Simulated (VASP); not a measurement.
## KTaO3: the band gap up a ladder of functionals

Wanted: bands and gap of KTaO3 from one functional after another. The levels: LDA, PBE, r2SCAN, TB-mBJ, SCAN, AM05, HSE06, PBE0, B3LYP, PBE + SOC and TB-mBJ + SOC. LASPH is on for some levels and off for others; the table marks which. The start is a cell from a database of measured crystal structures.

Calculated with VASP 6.6.1; LDA; plane waves and PAW (K_sv, Ta_pv, O), in the first sound run; inputs show where later runs differ.

### 1. Starting point

The structure is cubic, space group Pm-3m (No. 221). The conventional cell has a = 3.988 Å, b = 3.988 Å, c = 3.988 Å, α = 90.00°, β = 90.00°, γ = 90.00°. Nearest to K lie 12 O at 2.82 Å. Nearest to Ta lie 6 O at 1.99 Å. Nearest to O lie 2 Ta at 1.99 Å and 4 K at 2.82 Å. Farther neighbours and most contacts between anions are not listed.

### 2. Bands with LDA, k 4×4×4

The mesh alone shows little of the dispersion and can miss band extrema, so KPOINTS_OPT adds a path through the symmetry points after the self-consistent cycle. LDA, the lowest rung, knows the local density alone.

File INCAR:

```
SYSTEM = KTaO3
PREC = Accurate
ENCUT = 520
EDIFF = 1E-06
NELM = 100
ISMEAR = 0
SIGMA = 0.02
LREAL = .FALSE.
ALGO = Normal
GGA = CA
NBANDS = 34
LORBIT = 11
LWAVE = .FALSE.
LCHARG = .FALSE.
KPAR = 8
```

File POSCAR:

```
KTaO3
1.0
    3.9883000000      0.0000000000      0.0000000000
    0.0000000000      3.9883000000      0.0000000000
    0.0000000000      0.0000000000      3.9883000000
K Ta O
1 1 3
Direct
    0.5000000000      0.5000000000      0.5000000000
    0.0000000000      0.0000000000      0.0000000000
    0.5000000000      0.0000000000      0.0000000000
    0.0000000000      0.5000000000      0.0000000000
    0.0000000000      0.0000000000      0.5000000000
```

File KPOINTS:

```
Automatic mesh
0
Gamma
4 4 4
0 0 0
```

File KPOINTS_OPT:

```
Line mode
16
Line-mode
Reciprocal
  0.00000000   0.00000000   0.00000000 GAMMA
  0.00000000   0.50000000   0.00000000 X

  0.00000000   0.50000000   0.00000000 X
  0.50000000   0.50000000   0.00000000 M

  0.50000000   0.50000000   0.00000000 M
  0.00000000   0.00000000   0.00000000 GAMMA

  0.00000000   0.00000000   0.00000000 GAMMA
  0.50000000   0.50000000   0.50000000 R

  0.50000000   0.50000000   0.50000000 R
  0.00000000   0.50000000   0.00000000 X

  0.50000000   0.50000000   0.00000000 M
  0.50000000   0.50000000   0.50000000 R
```

PAW data sets: K_sv, Ta_pv and O (PBE family, release 64).

Launch:

```bash
$ mpirun -np 8 vasp_std
```

Numbers of over 12 decimals in the logs are rounded to 6 here.

The program printed:

```text
[banner, memory and clock lines left out]
running    8 mpi-ranks, on    1 nodes
 distrk:  each k-point on    1 cores,    8 groups
 distr:  one band on    1 cores,    1 groups

 POSCAR found type information on POSCAR K TaO
 POSCAR found :  3 types and       5 ions
|                                                                             |
|           W    W    AA    RRRRR   N    N  II  N    N   GGGG   !!!           |
|           W    W   A  A   R    R  NN   N  II  NN   N  G    G  !!!           |
|           W    W  A    A  R    R  N N  N  II  N N  N  G       !!!           |
|           W WW W  AAAAAA  RRRRR   N  N N  II  N  N N  G  GGG   !            |
|           WW  WW  A    A  R   R   N   NN  II  N   NN  G    G                |
|           W    W  A    A  R    R  N    N  II  N    N   GGGG   !!!           |
|                                                                             |
|     For optimal performance we recommend to set                             |
|       NCORE = 2 up to number-of-cores-per-socket                            |
|     NCORE specifies how many cores store one orbital (NPAR=cpu/NCORE).      |
|     This setting can greatly improve the performance of VASP for DFT.       |
|     The default, NCORE=1 might be grossly inefficient on modern             |
|     multi-core architectures or massively parallel machines. Do your        |
|     Unfortunately you need to use the default for GW and RPA                |
|     calculations (for HF NCORE is supported but not extensively tested      |
|     yet).                                                                   |
|                                                                             |

|                                                                             |
|               ----> ADVICE to this user running VASP <----                  |
|                                                                             |
|     You enforced a specific xc type in the INCAR file but a different       |
|     [... a line on the potential file left out ...]
|     I HOPE YOU KNOW WHAT YOU ARE DOING!                                     |
|                                                                             |

 LDA part: xc-table for (Slater(with rela. corr.)+CA(PZ))
 , standard interpolation
 POSCAR, INCAR and KPOINTS ok, starting setup
 FFT: planning ... GRIDC
 FFT: planning ... GRID_SOFT
 FFT: planning ... GRID
 WAVECAR not read
 entering main loop
       N       E                     dE             d eps       ncg     rms          rms(c)
DAV:   1     0.306183688813E+03    0.30618E+03   -0.19447E+04   680   0.111E+03
DAV:   2    -0.334183254684E+02   -0.33960E+03   -0.32371E+03   776   0.340E+02
DAV:   3    -0.524009482374E+02   -0.18983E+02   -0.18795E+02   884   0.772E+01
DAV:   4    -0.531467400537E+02   -0.74579E+00   -0.74288E+00  1002   0.966E+00
DAV:   5    -0.531546340699E+02   -0.78940E-02   -0.78937E-02   818   0.918E-01    0.342E+01
DAV:   6    -0.455406092680E+02    0.76140E+01   -0.17752E+01   756   0.304E+01    0.132E+01
DAV:   7    -0.452653093666E+02    0.27530E+00   -0.14739E+00   826   0.697E+00    0.983E+00
DAV:   8    -0.451832814464E+02    0.82028E-01   -0.49890E-01   804   0.460E+00    0.343E+00
DAV:   9    -0.451524067980E+02    0.30875E-01   -0.54091E-02   792   0.157E+00    0.250E-01
DAV:  10    -0.451510633543E+02    0.13434E-02   -0.10664E-02   886   0.585E-01    0.127E-01
DAV:  11    -0.451509012212E+02    0.16213E-03   -0.78604E-04   826   0.152E-01    0.560E-02
DAV:  12    -0.451508998533E+02    0.13679E-05   -0.22058E-05   838   0.336E-02    0.374E-02
DAV:  13    -0.451508955798E+02    0.42735E-05   -0.16248E-05   798   0.225E-02    0.281E-03
DAV:  14    -0.451508956139E+02   -0.34062E-07   -0.21075E-07   432   0.287E-03
   1 F= -.45150896E+02 E0= -.45150896E+02  d E =-.200954E-33
 Start KPOINTS_OPT (optional k-point list driver)
k-point batch [1-10\96]
       N       E                     dE             ncg
DAV:   1    -0.528811882464E+03   -0.27365E+04      680
DAV:   2    -0.377427062172E+04   -0.32455E+04      808
DAV:   3    -0.395587355658E+04   -0.18160E+03      840
DAV:   4    -0.396349494767E+04   -0.76214E+01      934
DAV:   5    -0.396355814141E+04   -0.63194E-01      818
DAV:   6    -0.396355967790E+04   -0.15365E-02      980
DAV:   7    -0.396355968533E+04   -0.74319E-05      774
DAV:   8    -0.396355968547E+04   -0.14632E-06      606
[...]
k-point batch [91-96\96]
       N       E                     dE             ncg
DAV:   1     0.503098638816E+04   -0.92925E+04      408
DAV:   2     0.300454081073E+04   -0.20264E+04      460
DAV:   3     0.289292145558E+04   -0.11162E+03      592
DAV:   4     0.289035358035E+04   -0.25679E+01      528
DAV:   5     0.289032033012E+04   -0.33250E-01      536
DAV:   6     0.289031967606E+04   -0.65406E-03      514
DAV:   7     0.289031967146E+04   -0.46045E-05      552
DAV:   8     0.289031967134E+04   -0.12013E-06      366
```

Wall time 12 s (8 MPI ranks of AMD EPYC 9R45, shared host); peak memory 1.4 GiB; 90 s of CPU time.

The logs omit lines about the potential files and the build; timing stands in the text.

Parts of OUTCAR (step 2):

```text
ion  position               nearest neighbor table
   1  0.500  0.500  0.500-   3 2.82   4 2.82   5 2.82   3 2.82   4 2.82   3 2.82   5 2.82   3 2.82
                             4 2.82   5 2.82   4 2.82   5 2.82   2 3.45   2 3.45   2 3.45   2 3.45
   2  0.000  0.000  0.000-   3 1.99   4 1.99   5 1.99   5 1.99   4 1.99   3 1.99   1 3.45   1 3.45
                             1 3.45   1 3.45   1 3.45   1 3.45   1 3.45   1 3.45
   3  0.500  0.000  0.000-   2 1.99   2 1.99   1 2.82   1 2.82   1 2.82   1 2.82
   4  0.000  0.500  0.000-   2 1.99   2 1.99   1 2.82   1 2.82   1 2.82   1 2.82
   5  0.000  0.000  0.500-   2 1.99   2 1.99   1 2.82   1 2.82   1 2.82   1 2.82

  LATTYP: Found a simple cubic cell.
 ALAT       =     3.9883000000

 Subroutine GETGRP returns: Found 48 space group operations
 (whereof 48 operations were pure point group operations)

The static configuration has the point symmetry O_h .

 Found     10 irreducible k-points:

   k-points           NKPTS =     10   k-points in BZ     NKDIM =     10   number of bands    NBANDS=     34

   dimension x,y,z NGX =    30 NGY =   30 NGZ =   30
   dimension x,y,z NGXF=    60 NGYF=   60 NGZF=   60

   ENCUT  =  520.0 eV  38.22 Ry    6.18 a.u.   7.42  7.42  7.42*2*pi/ulx,y,z

   NELECT =      38.0000    total number of electrons

 k-points in reciprocal lattice and weights: Automatic mesh
   0.00000000  0.00000000  0.00000000       0.016
   0.25000000  0.00000000  0.00000000       0.094
   0.50000000  0.00000000  0.00000000       0.047
   0.25000000  0.25000000  0.00000000       0.188
   0.50000000  0.25000000  0.00000000       0.188
   0.50000000  0.50000000  0.00000000       0.047
   0.25000000  0.25000000  0.25000000       0.125
   0.50000000  0.25000000  0.25000000       0.188
   0.50000000  0.50000000  0.25000000       0.094
   0.50000000  0.50000000  0.50000000       0.016

 average (electrostatic) potential at core
       1 -32.5135       2 -40.5244       3 -71.7848       4 -71.7848       5 -71.7848

 E-fermi :   1.6036

 k-point     1 :       0.0000    0.0000    0.0000
  band No.  band energies     occupation
    ...
     15       0.3583      2.00000
     16       0.3583      2.00000
     17       0.8155      2.00000
     18       0.8155      2.00000
     19       0.8155      2.00000
     20       3.4452      0.00000
     21       3.4452      0.00000
     22       3.4452      0.00000
     23       7.8091      0.00000
     24       8.1978      0.00000
    ...

 k-point     2 :       0.2500    0.0000    0.0000
  band No.  band energies     occupation
    ...
     15      -0.3999      2.00000
     16      -0.2656      2.00000
     17       0.1034      2.00000
     18       0.6503      2.00000
     19       0.6503      2.00000
     20       3.5260      0.00000
     21       4.9871      0.00000
     22       4.9871      0.00000
     23       8.2222      0.00000
     24       8.7055      0.00000
    ...

 k-point     3 :       0.5000    0.0000    0.0000
  band No.  band energies     occupation
    ...
     15      -0.9056      2.00000
     16      -0.7536      2.00000
     17      -0.1295      2.00000
     18       0.5843      2.00000
     19       0.5843      2.00000
     20       3.6105      0.00000
     21       6.3659      0.00000
     22       6.3659      0.00000
     23       8.2377      0.00000
     24       9.8430      0.00000
    ...

  Total       -1.6003886     -1.6003886     -1.6003886     -0.0000000     -0.0000000      0.0000000
  in kB      -40.4177915    -40.4177915    -40.4177915     -0.0000000     -0.0000000      0.0000000
  external PRESSURE =     -40.4177915 kB  Pullay stress =       0.0000000 kB

  energy-cutoff  :      520.00
  volume of cell :       63.44
      direct lattice vectors                 reciprocal lattice vectors
     3.988300000  0.000000000  0.000000000     0.250733395  0.000000000  0.000000000
     0.000000000  3.988300000  0.000000000     0.000000000  0.250733395  0.000000000
     0.000000000  0.000000000  3.988300000     0.000000000  0.000000000  0.250733395

 POSITION                                       TOTAL-FORCE (eV/Angst)
 -----------------------------------------------------------------------------------
      1.99415      1.99415      1.99415         0.000000      0.000000      0.000000
      0.00000      0.00000      0.00000         0.000000      0.000000      0.000000
      1.99415      0.00000      0.00000         0.000000      0.000000      0.000000
      0.00000      1.99415      0.00000         0.000000      0.000000      0.000000
      0.00000      0.00000      1.99415         0.000000      0.000000      0.000000
 -----------------------------------------------------------------------------------
    total drift:                                0.000000     -0.000000      0.000000

  FREE ENERGIE OF THE ION-ELECTRON SYSTEM (eV)
  ---------------------------------------------------
  free  energy   TOTEN  =       -45.1508956139 eV

  energy  without entropy=      -45.1508956139  energy(sigma->0) =      -45.15089561

 total charge
# of ion       s       p       d       tot
------------------------------------------
    1        1.957   5.536   0.050   7.543
    2        0.342   6.361   2.081   8.784
    3        1.549   3.495   0.000   5.044
    4        1.549   3.495   0.000   5.044
    5        1.549   3.495   0.000   5.044
--------------------------------------------------
tot          6.946  22.381   2.131  31.458

[... 3 further parts left out ...]
```

Spin-orbit coupling is off here; it can split and shift levels that hold much weight on Ta by tenths of an eV or more. The PAW data sets were made with PBE, though LDA sets exist; this is a small mismatch. At this level the cell is under a tension of 4.0 GPa, so at these settings it is away from equilibrium.

This step gave:

| Item | Value |
| --- | --- |
| SCF cycles | 14 |
| electrons | 38 |
| bands | 34 |
| irreducible k-points | 10 |
| symmetry operations | 48 |
| free energy (TOTEN) | -45.15 eV |
| Fermi energy | 1.604 eV |
| pressure | -4.042 GPa |
| metallic, judged on the points sampled | no |
| least gap on mesh and path | 2.009 eV |
| least direct gap on mesh and path | 2.630 eV |
| valence top at k | 0.5, 0.5, 0.5 |
| conduction bottom at k | 0, 0, 0 |
| least direct gap at k | 0, 0, 0 |

Electronic bands along the path, in eV, zero at the valence-band top; v1 is the highest filled band, c1 the lowest empty one:

```
          point     v4     v3     v2     v1    c1    c2    c3    c4
              Γ  -1.08  -0.62  -0.62  -0.62  2.01  2.01  2.01  6.37
0.53 of the way  -1.76  -1.36  -0.79  -0.79  2.10  3.70  3.70  6.79
              X  -2.19  -1.57  -0.85  -0.85  2.17  4.93  4.93  6.80
0.47 of the way  -1.68  -1.40  -1.39  -0.62  3.51  4.95  5.36  7.50
              M  -1.64  -1.45  -1.45  -0.04  4.97  4.97  6.25  7.65
0.47 of the way  -1.61  -1.35  -1.33  -0.62  3.67  3.82  4.54  7.38
              Γ  -1.08  -0.62  -0.62  -0.62  2.01  2.01  2.01  6.37
0.47 of the way  -2.94  -0.89  -0.89  -0.63  4.12  4.26  4.26  8.52
              R  -3.96   0.00   0.00   0.00  6.40  6.40  6.40  8.72
0.47 of the way  -3.17  -0.75  -0.61  -0.39  4.68  5.50  5.61  9.57
              X  -2.19  -1.57  -0.85  -0.85  2.17  4.93  4.93  6.80
      jump to M  -1.64  -1.45  -1.45  -0.04  4.97  4.97  6.25  7.65
0.47 of the way  -3.53  -0.64  -0.64  -0.02  5.46  5.46  6.32  8.93
              R  -3.96   0.00   0.00   0.00  6.40  6.40  6.40  8.72
```

Of the projections kept (K, Ta, O), the largest for each band there, as a share of the weight inside these atoms' spheres; weight between the spheres isn't counted:

```
point      v4      v3      v2      v1       c1       c2       c3       c4
    Γ  O 1.00  O 0.96  O 0.96  O 0.96  Ta 0.99  Ta 0.99  Ta 0.99   O 0.53
    X  O 0.95  O 0.98  O 0.95  O 0.95  Ta 1.00  Ta 0.71  Ta 0.71  Ta 0.91
    M  O 0.85  O 0.93  O 0.93  O 1.00  Ta 0.71  Ta 0.71  Ta 0.77  Ta 0.81
    Γ  O 1.00  O 0.96  O 0.96  O 0.96  Ta 0.99  Ta 0.99  Ta 0.99   O 0.53
    R  O 0.60  O 1.00  O 1.00  O 1.00  Ta 0.75  Ta 0.75  Ta 0.75   K 0.79
    X  O 0.95  O 0.98  O 0.95  O 0.95  Ta 1.00  Ta 0.71  Ta 0.71  Ta 0.91
```

The gap is 2.01 eV, indirect, from R to Γ.

(Continued in part 2 of 5.)

[Lines on the potential files, build, host, timing and source positions are cut from VASP's logs without a mark.]

[Logs are printed without paths, hosts, clocks, repeated set-up lines and the standing remarks that a program may print on its own settings, such as how far it seeks lower states.]

[Hosts, paths, dates, database ids (printed as entryN), source tags and the programs' standing remarks are cut or masked in the printed files.]

[A measured line is paired with the nearest computed mode of its activity, which favours agreement.]

[In band tables of VASP the shares of atoms and orbitals are scaled to a sum of 1 inside the atoms' spheres.]
